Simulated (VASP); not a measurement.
Calculation: PBE GGA, VASP's PBE PAW potentials (set 64) (plane waves; VASP).

Input for VASP

**INCAR**
```
ALGO=Normal
EDIFF=1E-7
ENCUT=480
GGA=PE
ISIF=2
ISMEAR=0
LASPH=.TRUE.
LCHARG=.FALSE.
LMAXMIX=4
LREAL=.FALSE.
LWAVE=.FALSE.
NELM=100
PREC=Accurate
SIGMA=0.05
SYSTEM=GaAs
```

File POSCAR:
```
GaAs
1
    0.0000000000     2.9282924040     2.9282924040
    2.9282924040     0.0000000000     2.9282924040
    2.9282924040     2.9282924040     0.0000000000
Ga As
1 1
Direct
  0.0000000000   0.0000000000   0.0000000000
  0.2500000000   0.2500000000   0.2500000000
```

**KPOINTS**
```
Automatic
0
gamma
  8 8 8
0 0 0
```

POTCAR, in this order: Ga_d As (PBE.64 set). Program: vasp_std.

What VASP printed:

OSZICAR:
```
       N       E                     dE             d eps       ncg     rms          rms(c)
DAV:   1     0.794573297560E+02    0.79457E+02   -0.88506E+03   770   0.174E+03
DAV:   2    -0.209100406439E+01   -0.81548E+02   -0.79145E+02   819   0.316E+02
DAV:   3    -0.827611129698E+01   -0.61851E+01   -0.60266E+01   949   0.731E+01
DAV:   4    -0.838393113000E+01   -0.10782E+00   -0.10773E+00   894   0.110E+01
DAV:   5    -0.838588533841E+01   -0.19542E-02   -0.19542E-02   912   0.119E+00    0.261E+00
DAV:   6    -0.825776179757E+01    0.12812E+00   -0.25535E-01  1165   0.867E+00    0.155E+00
DAV:   7    -0.824453666262E+01    0.13225E-01   -0.59170E-02   945   0.182E+00    0.546E-01
DAV:   8    -0.824549598485E+01   -0.95932E-03   -0.93544E-03   882   0.130E+00    0.813E-02
DAV:   9    -0.824590821924E+01   -0.41223E-03   -0.10332E-03   913   0.470E-01    0.569E-02
DAV:  10    -0.824597688188E+01   -0.68663E-04   -0.75198E-05   909   0.854E-02    0.305E-02
DAV:  11    -0.824603591433E+01   -0.59032E-04   -0.96867E-05   809   0.811E-02    0.486E-03
DAV:  12    -0.824603631282E+01   -0.39850E-06   -0.16047E-06   889   0.183E-02    0.217E-03
DAV:  13    -0.824603685328E+01   -0.54045E-06   -0.64243E-07   852   0.674E-03    0.538E-04
DAV:  14    -0.824603684741E+01    0.58699E-08   -0.18244E-08   552   0.184E-03
   1 F= -.82460368E+01 E0= -.82459615E+01  d E =-.150647E-03
```

File OUTCAR:
```
------------------------ aborting loop because EDIFF is reached ----------------------------------------
  FORCE on cell =-STRESS in cart. coord.  units (eV):
  Direction    XX          YY          ZZ          XY          YZ          ZX
  --------------------------------------------------------------------------------------
  Total       -0.9057296     -0.9057296     -0.9057296     -0.0000000      0.0000000     -0.0000000
  in kB      -28.8958747    -28.8958747    -28.8958747     -0.0000000      0.0000000     -0.0000000
  external PRESSURE =     -28.8958747 kB  Pullay stress =       0.0000000 kB
  volume of cell :       50.22
      direct lattice vectors                 reciprocal lattice vectors
     0.000000000  2.928292404  2.928292404    -0.170747976  0.170747976  0.170747976
     2.928292404  0.000000000  2.928292404     0.170747976 -0.170747976  0.170747976
     2.928292404  2.928292404  0.000000000     0.170747976  0.170747976 -0.170747976
  FREE ENERGIE OF THE ION-ELECTRON SYSTEM (eV)
  ---------------------------------------------------
  free  energy   TOTEN  =        -8.2460368474 eV

  energy  without entropy=       -8.2458862006  energy(sigma->0) =       -8.24596152
```
(Selected blocks of OUTCAR.)

### OUTCAR
```
 val. band max:        2.9952315808   @ k =   0.0000   0.0000   0.0000

 cond. band min:       3.7164018611   @ k =   0.5000   0.0000   0.0000


 Fermi energy:         3.0104598751

 k-point     1 :       0.0000    0.0000    0.0000
  band No.  band energies     occupation
      1     -11.6547      2.00000
      2     -11.6547      2.00000
      3     -11.6547      2.00000
      4     -11.5982      2.00000
      5     -11.5982      2.00000
      6      -9.0226      2.00000
      7       2.7507      2.00000
      8       2.9952      1.33334
      9       2.9952      1.33333
     10       2.9952      1.33333
     11       6.6878      0.00000
     12       6.6878      0.00000
     13       6.6878      0.00000

 k-point     2 :       0.1250    0.0000    0.0000
  band No.  band energies     occupation
      1     -11.6626      2.00000
      2     -11.6522      2.00000
      3     -11.6522      2.00000
      4     -11.5983      2.00000
      5     -11.5983      2.00000
      6      -8.8671      2.00000
      7       0.9429      2.00000
      8       2.7958      2.00000
      9       2.7958      2.00000
     10       4.1111      0.00000
     11       6.9912      0.00000
     12       6.9912      0.00000
     13       6.9992      0.00000

 k-point     3 :       0.2500    0.0000    0.0000
  band No.  band energies     occupation
      1     -11.6811      2.00000
      2     -11.6469      2.00000
      3     -11.6469      2.00000
      4     -11.5979      2.00000
      5     -11.5979      2.00000
      6      -8.4353      2.00000
      7      -0.9661      2.00000
      8       2.4131      2.00000
      9       2.4131      2.00000
     10       4.1100      0.00000
     11       7.4726      0.00000
     12       7.4726      0.00000
     13       8.4607      0.00000

 k-point     4 :       0.3750    0.0000    0.0000
  band No.  band energies     occupation
      1     -11.6984      2.00000
      2     -11.6426      2.00000
      3     -11.6426      2.00000
...
```

The compound is GaAs in the zinc blende structure. This cell was stretched on purpose by 2% along every axis. The printed band edges don't bound a gap: at Γ the threefold level at 2.9952 eV is only partly filled, with the s-like conduction state below it at 2.7507 eV, so PBE gives no gap for this stretched cell.
